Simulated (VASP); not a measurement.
Level of theory: LDA (Ceperley-Alder, Perdew-Zunger), VASP's LDA PAW potentials (set 64) (plane waves; VASP).

VASP input:

INCAR:
```
! general
SYSTEM   =  FeO
PREC     =  Accurate
ENCUT    =  520
LREAL    =  .FALSE.
LASPH    =  .TRUE.

! electronic loop
EDIFF    =  1E-6
NELM     =  100
ALGO     =  Normal
LMAXMIX  =  4

! smearing
ISMEAR   =  0
SIGMA    =  0.05

! spin
ISPIN    =  2
MAGMOM   =  4.0 -4.0 0.0 0.0

! ions
IBRION   =  2
NSW      =  60
ISIF     =  3
EDIFFG   =  -0.01

! output
LWAVE    =  .FALSE.
LCHARG   =  .FALSE.
LORBIT   =  10
```

**POSCAR**
```
FeO
1
    4.3300000000     2.1650000000     2.1650000000
    2.1650000000     4.3300000000     2.1650000000
    2.1650000000     2.1650000000     4.3300000000
Fe O
2 2
Direct
  0.0000000000   0.0000000000   0.0000000000
  0.5000000000   0.5000000000   0.5000000000
  0.2500000000   0.2500000000   0.2500000000
  0.7500000000   0.7500000000   0.7500000000
```

**KPOINTS**
```
Automatic mesh
0
gamma
 9 9 9
```

POTCAR, in this order: Fe O (LDA.64 set). Program: vasp_std.

Output of the run:

**OUTCAR**
```
 ion  position               nearest neighbor table
   1  0.000  0.000  0.000-   4 2.17   4 2.17   4 2.17   3 2.17   3 2.17   3 2.17   2 3.06   2 3.06
                             2 3.06   2 3.06   2 3.06   2 3.06
   2  0.500  0.500  0.500-   3 2.17   3 2.17   3 2.17   4 2.17   4 2.17   4 2.17   1 3.06   1 3.06
                             1 3.06   1 3.06   1 3.06   1 3.06
   3  0.250  0.250  0.250-   1 2.17   1 2.17   1 2.17   2 2.17   2 2.17   2 2.17
   4  0.750  0.750  0.750-   2 2.17   2 2.17   2 2.17   1 2.17   1 2.17   1 2.17
  LATTYP: Found a trigonal (rhomboedric) cell.
 ALAT       =     5.3031452931
 COS(alpha) =     0.8333333333
 Subroutine PRICEL returns following result:
  LATTYP: Found a face centered cubic cell.
 ALAT       =     4.3300000000
 Subroutine GETGRP returns: Found 12 space group operations
The static configuration has the point symmetry D_3d.
The dynamic configuration has the point symmetry D_3d.
The overall configuration has the point symmetry D_3d.
 Subroutine INISYM returns: Found 12 space group operations
 Subroutine IBZKPT returns following result:
 Found     85 irreducible k-points:

 Following reciprocal coordinates:
            Coordinates               Weight
  0.000000  0.000000  0.000000      1.000000
  0.111111 -0.000000 -0.000000      6.000000
  0.222222 -0.000000 -0.000000      6.000000
  0.333333 -0.000000 -0.000000      6.000000
  0.444444 -0.000000 -0.000000      6.000000
  0.111111  0.111111 -0.000000      6.000000
  0.222222  0.111111  0.000000     12.000000
  0.333333  0.111111  0.000000     12.000000
  0.444444  0.111111  0.000000     12.000000
 -0.444444  0.111111  0.000000     12.000000
 -0.333333  0.111111 -0.000000     12.000000
 -0.222222  0.111111  0.000000     12.000000
 -0.111111  0.111111  0.000000      6.000000
  0.222222  0.222222 -0.000000      6.000000
  0.333333  0.222222 -0.000000     12.000000
  0.444444  0.222222  0.000000     12.000000
 -0.444444  0.222222  0.000000     12.000000
 -0.333333  0.222222 -0.000000     12.000000
 -0.222222  0.222222  0.000000      6.000000
  0.333333  0.333333  0.000000      6.000000
  0.444444  0.333333  0.000000     12.000000
 -0.444444  0.333333  0.000000     12.000000
 -0.333333  0.333333  0.000000      6.000000
  0.444444  0.444444 -0.000000      6.000000
 -0.444444  0.444444  0.000000      6.000000
  0.111111  0.111111  0.111111      2.000000
  0.222222  0.111111  0.111111      6.000000
  0.333333  0.111111  0.111111      6.000000
  0.444444  0.111111  0.111111      6.000000
 -0.444444  0.111111  0.111111      6.000000
 -0.333333  0.111111  0.111111      6.000000
 -0.222222  0.111111  0.111111      6.000000
 -0.111111  0.111111  0.111111      6.000000
  0.222222  0.222222  0.111111      6.000000
  0.333333  0.222222  0.111111     12.000000
  0.444444  0.222222  0.111111     12.000000
 -0.444444  0.222222  0.111111     12.000000
 -0.333333  0.222222  0.111111     12.000000
 -0.222222  0.222222  0.111111     12.000000
 -0.111111  0.222222  0.111111     12.000000
   k-points           NKPTS =     85   k-points in BZ     NKDIM =     85   number of bands    NBANDS=     18
   number of dos      NEDOS =    301   number of ions     NIONS =      4
   total plane-waves  NPLWV =  64000
   dimension x,y,z NGX =    40 NGY =   40 NGZ =   40
   dimension x,y,z NGXF=    80 NGYF=   80 NGZF=   80
   ions per type =               2   2
   PREC   = accura    normal or accurate (medium, high low for compatibility)
   ISTART =      0    job   : 0-new  1-cont  2-samecut
   ICHARG =      2    charge: 1-file 2-atom 10-const
   ISPIN  =      2    spin polarized calculation?
   LNONCOLLINEAR =      F non collinear calculations
   LSORBIT =      F    spin-orbit coupling
...
```

**OSZICAR**
```
...
DAV:   5    -0.330739735647E+02    0.60864E-02   -0.61901E-03  6346   0.123E+00    0.404E-01
DAV:   6    -0.330740688945E+02   -0.95330E-04   -0.99374E-04  8072   0.653E-01    0.636E-02
DAV:   7    -0.330740782542E+02   -0.93597E-05   -0.12388E-04  8748   0.135E-01    0.420E-02
DAV:   8    -0.330740667723E+02    0.11482E-04   -0.49271E-05  9200   0.878E-02    0.254E-02
DAV:   9    -0.330740686591E+02   -0.18868E-05   -0.28760E-05  6076   0.425E-02    0.131E-02
DAV:  10    -0.330740683651E+02    0.29394E-06   -0.22939E-06  4496   0.236E-02
   3 F= -.33074068E+02 E0= -.33070251E+02  d E =-.329917E+00  mag=     0.0000
       N       E                     dE             d eps       ncg     rms          rms(c)
DAV:   1    -0.331874321266E+02   -0.11336E+00   -0.50322E+00  6120   0.210E+01    0.222E+00
DAV:   2    -0.331408994525E+02    0.46533E-01   -0.13077E-01  8988   0.532E+00    0.116E+00
DAV:   3    -0.331341189893E+02    0.67805E-02   -0.13525E-01  9282   0.203E+00    0.741E-01
DAV:   4    -0.331319804236E+02    0.21386E-02   -0.23254E-03  8904   0.804E-01    0.312E-01
DAV:   5    -0.331303245098E+02    0.16559E-02   -0.56038E-03  9394   0.671E-01    0.177E-01
DAV:   6    -0.331302703130E+02    0.54197E-04   -0.13306E-03  9476   0.322E-01    0.577E-02
DAV:   7    -0.331302834299E+02   -0.13117E-04   -0.68564E-05  9338   0.152E-01    0.216E-02
DAV:   8    -0.331302832489E+02    0.18092E-06   -0.50750E-06  5676   0.374E-02
   4 F= -.33130283E+02 E0= -.33125992E+02  d E =-.562149E-01  mag=     0.0000
       N       E                     dE             d eps       ncg     rms          rms(c)
DAV:   1    -0.337335394573E+02   -0.60326E+00   -0.43348E+01  6120   0.614E+01    0.628E+00
DAV:   2    -0.333736658723E+02    0.35987E+00   -0.13122E+00  9192   0.139E+01    0.317E+00
DAV:   3    -0.332692948796E+02    0.10437E+00   -0.43354E-01  9154   0.604E+00    0.143E+00
DAV:   4    -0.332670037180E+02    0.22912E-02   -0.19589E-02  8642   0.221E+00    0.473E-01
DAV:   5    -0.332642574780E+02    0.27462E-02   -0.97693E-03  9306   0.820E-01    0.266E-01
DAV:   6    -0.332639199361E+02    0.33754E-03   -0.78684E-04  8796   0.257E-01    0.809E-02
DAV:   7    -0.332638947054E+02    0.25231E-04   -0.16532E-04  8744   0.127E-01    0.453E-02
DAV:   8    -0.332638910839E+02    0.36215E-05   -0.10774E-05  6334   0.302E-02    0.174E-02
DAV:   9    -0.332638920338E+02   -0.94989E-06   -0.42839E-06  5220   0.232E-02
   5 F= -.33263892E+02 E0= -.33262124E+02  d E =-.189824E+00  mag=    -0.0000
       N       E                     dE             d eps       ncg     rms          rms(c)
DAV:   1    -0.351436503756E+02   -0.18798E+01   -0.16675E+02  6120   0.120E+02    0.136E+01
DAV:   2    -0.334962172649E+02    0.16474E+01   -0.61646E+00  9148   0.324E+01    0.743E+00
DAV:   3    -0.331178802090E+02    0.37834E+00   -0.15121E+00  8792   0.269E+01    0.410E+00
DAV:   4    -0.329588963991E+02    0.15898E+00   -0.55685E-01  9244   0.152E+01    0.298E+00
DAV:   5    -0.329411817135E+02    0.17715E-01   -0.42219E-02  9180   0.329E+00    0.707E-01
DAV:   6    -0.329372079329E+02    0.39738E-02   -0.40421E-02  9320   0.224E+00    0.350E-01
DAV:   7    -0.329359893206E+02    0.12186E-02   -0.49451E-03  9884   0.128E+00    0.142E-01
DAV:   8    -0.329359316405E+02    0.57680E-04   -0.10933E-03  7132   0.286E-01    0.817E-02
DAV:   9    -0.329359079973E+02    0.23643E-04   -0.11787E-04  8588   0.149E-01    0.268E-02
DAV:  10    -0.329359033277E+02    0.46696E-05   -0.16126E-05  7722   0.384E-02    0.138E-02
DAV:  11    -0.329359034713E+02   -0.14358E-06   -0.86599E-06  6828   0.347E-02
   6 F= -.32935903E+02 E0= -.32934483E+02  d E =0.138165E+00  mag=     0.0000
       N       E                     dE             d eps       ncg     rms          rms(c)
DAV:   1    -0.350060960054E+02   -0.20702E+01   -0.13055E+02  6120   0.115E+02    0.130E+01
DAV:   2    -0.336174894267E+02    0.13886E+01   -0.42270E+00  6420   0.313E+01    0.792E+00
DAV:   3    -0.333862980949E+02    0.23119E+00   -0.11417E+00  9092   0.914E+00    0.400E+00
DAV:   4    -0.332998643396E+02    0.86434E-01   -0.14490E-01  8824   0.687E+00    0.123E+00
DAV:   5    -0.332828350440E+02    0.17029E-01   -0.59835E-02  8052   0.234E+00    0.617E-01
DAV:   6    -0.332805315960E+02    0.23034E-02   -0.83882E-03  8752   0.195E+00    0.299E-01
DAV:   7    -0.332803046175E+02    0.22698E-03   -0.10949E-03  8724   0.703E-01    0.920E-02
DAV:   8    -0.332803008560E+02    0.37615E-05   -0.25538E-04  9360   0.161E-01    0.599E-02
DAV:   9    -0.332802927581E+02    0.80979E-05   -0.50556E-05  9184   0.116E-01    0.188E-02
DAV:  10    -0.332802922890E+02    0.46909E-06   -0.32654E-06  4308   0.247E-02
   7 F= -.33280292E+02 E0= -.33279073E+02  d E =-.206224E+00  mag=     0.0000
       N       E                     dE             d eps       ncg     rms          rms(c)
DAV:   1    -0.333027009184E+02   -0.22408E-01   -0.15756E+00  6120   0.119E+01    0.128E+00
DAV:   2    -0.332884207576E+02    0.14280E-01   -0.46628E-02  8256   0.275E+00    0.719E-01
DAV:   3    -0.332849475488E+02    0.34732E-02   -0.75888E-03  8024   0.777E-01    0.401E-01
DAV:   4    -0.332841892780E+02    0.75827E-03   -0.80431E-04  9068   0.412E-01    0.992E-02
DAV:   5    -0.332840671684E+02    0.12211E-03   -0.32490E-04  7520   0.243E-01    0.539E-02
DAV:   6    -0.332840575315E+02    0.96369E-05   -0.20952E-05  9244   0.627E-02    0.176E-02
DAV:   7    -0.332840568803E+02    0.65118E-06   -0.31579E-06  4608   0.398E-02
   8 F= -.33284057E+02 E0= -.33283078E+02  d E =-.209989E+00  mag=    -0.0000
       N       E                     dE             d eps       ncg     rms          rms(c)
DAV:   1    -0.332845924097E+02   -0.53488E-03   -0.54800E-02  6120   0.223E+00    0.241E-01
DAV:   2    -0.332840865773E+02    0.50583E-03   -0.16033E-03  8036   0.528E-01    0.138E-01
DAV:   3    -0.332839701944E+02    0.11638E-03   -0.29032E-04  8756   0.137E-01    0.796E-02
DAV:   4    -0.332839410855E+02    0.29109E-04   -0.32763E-05  9328   0.990E-02    0.197E-02
DAV:   5    -0.332839365745E+02    0.45110E-05   -0.13639E-05  7256   0.466E-02    0.104E-02
DAV:   6    -0.332839361435E+02    0.43094E-06   -0.50615E-07  3060   0.149E-02
   9 F= -.33283936E+02 E0= -.33282921E+02  d E =-.209868E+00  mag=     0.0000
       N       E                     dE             d eps       ncg     rms          rms(c)
DAV:   1    -0.334122564190E+02   -0.12832E+00   -0.40877E+00  7420   0.281E+01    0.325E+00
DAV:   2    -0.332854544113E+02    0.12680E+00   -0.45728E-01  7272   0.708E+00    0.212E+00
DAV:   3    -0.332831549821E+02    0.22994E-02   -0.23039E-02  8808   0.264E+00    0.721E-01
DAV:   4    -0.332805321536E+02    0.26228E-02   -0.27270E-03  9376   0.836E-01    0.407E-01
DAV:   5    -0.332796119924E+02    0.92016E-03   -0.99124E-04  6876   0.486E-01    0.180E-01
DAV:   6    -0.332795770911E+02    0.34901E-04   -0.92656E-05  9792   0.241E-01    0.243E-02
DAV:   7    -0.332795806527E+02   -0.35616E-05   -0.14132E-05  8500   0.513E-02    0.135E-02
DAV:   8    -0.332795814378E+02   -0.78511E-06   -0.24411E-06  3952   0.268E-02
  10 F= -.33279581E+02 E0= -.33278534E+02  d E =0.435471E-02  mag=    -0.0000
       N       E                     dE             d eps       ncg     rms          rms(c)
DAV:   1    -0.333404935539E+02   -0.60913E-01   -0.16997E+00  7468   0.184E+01    0.206E+00
DAV:   2    -0.332884349480E+02    0.52059E-01   -0.18525E-01  7244   0.451E+00    0.138E+00
DAV:   3    -0.332874980653E+02    0.93688E-03   -0.92021E-03  8856   0.168E+00    0.480E-01
DAV:   4    -0.332864006126E+02    0.10975E-02   -0.11205E-03  9284   0.534E-01    0.274E-01
DAV:   5    -0.332860110522E+02    0.38956E-03   -0.44175E-04  7244   0.332E-01    0.114E-01
DAV:   6    -0.332860008630E+02    0.10189E-04   -0.44428E-05  9016   0.172E-01    0.143E-02
DAV:   7    -0.332860022916E+02   -0.14286E-05   -0.68167E-06  6416   0.291E-02    0.827E-03
DAV:   8    -0.332860025546E+02   -0.26306E-06   -0.83374E-07  3092   0.184E-02
  11 F= -.33286003E+02 E0= -.33284991E+02  d E =-.206641E-02  mag=    -0.0000
```

File OUTCAR:
```
------------------------ aborting loop because EDIFF is reached ----------------------------------------
  FORCE on cell =-STRESS in cart. coord.  units (eV):
  Direction    XX          YY          ZZ          XY          YZ          ZX
  --------------------------------------------------------------------------------------
  Total        0.0161227      0.0161227      0.0161227      0.0193972      0.0193972      0.0193972
  in kB        0.7341475      0.7341475      0.7341475      0.8832503      0.8832503      0.8832503
  external PRESSURE =       0.7341475 kB  Pullay stress =       0.0000000 kB
  volume of cell :       35.19
      direct lattice vectors                 reciprocal lattice vectors
     4.417139068  2.480072557  2.480072557     0.379709918 -0.136534617 -0.136534617
     2.480072557  4.417139068  2.480072557    -0.136534617  0.379709918 -0.136534617
     2.480072557  2.480072557  4.417139068    -0.136534617 -0.136534617  0.379709918
 POSITION                                       TOTAL-FORCE (eV/Angst)
 -----------------------------------------------------------------------------------
      0.00000      0.00000      0.00000         0.000000     -0.000000      0.000000
      4.68864      4.68864      4.68864        -0.000000      0.000000      0.000000
      2.34432      2.34432      2.34432        -0.000000     -0.000000     -0.000000
      7.03296      7.03296      7.03296         0.000000      0.000000     -0.000000
 -----------------------------------------------------------------------------------
    total drift:                                0.000000     -0.000000     -0.000000
  FREE ENERGIE OF THE ION-ELECTRON SYSTEM (eV)
  ---------------------------------------------------
  free  energy   TOTEN  =       -33.2860025546 eV

  energy  without entropy=      -33.2839793434  energy(sigma->0) =      -33.28499095

 total charge

# of ion       s       p       d       tot
------------------------------------------
    1        0.333   0.450   6.254   7.038
    2        0.333   0.450   6.254   7.038
    3        1.555   3.434   0.000   4.989
    4        1.555   3.434   0.000   4.989
--------------------------------------------------
tot          3.777   7.769  12.507  24.053

 magnetization (x)

# of ion       s       p       d       tot
------------------------------------------
    1       -0.005  -0.011   3.185   3.169
    2        0.005   0.011  -3.185  -3.169
    3        0.000   0.000   0.000   0.000
    4        0.000   0.000   0.000   0.000
--------------------------------------------------
tot          0.000   0.000   0.000   0.000

 reached required accuracy - stopping structural energy minimisation
```
(Selected blocks of OUTCAR.)

File CONTCAR:
```
FeO
   1.00000000000000
     4.4171390676701279    2.4800725574629703    2.4800725574629703
     2.4800725574629703    4.4171390676701279    2.4800725574629703
     2.4800725574629703    2.4800725574629703    4.4171390676701279
  Fe              O
     2     2
Direct
     0.0000000000000000    0.0000000000000000    0.0000000000000000
     0.5000000000000000    0.5000000000000000    0.5000000000000000
     0.2500000000000000    0.2500000000000000    0.2500000000000000
     0.7500000000000000    0.7500000000000000    0.7500000000000000
```

Energy and stress use the plane-wave basis of the starting cell.

The compound is FeO in the rock salt, AFM-II order structure. This run relaxes it. Symmetry was kept, so distortions that lower it aren't found.
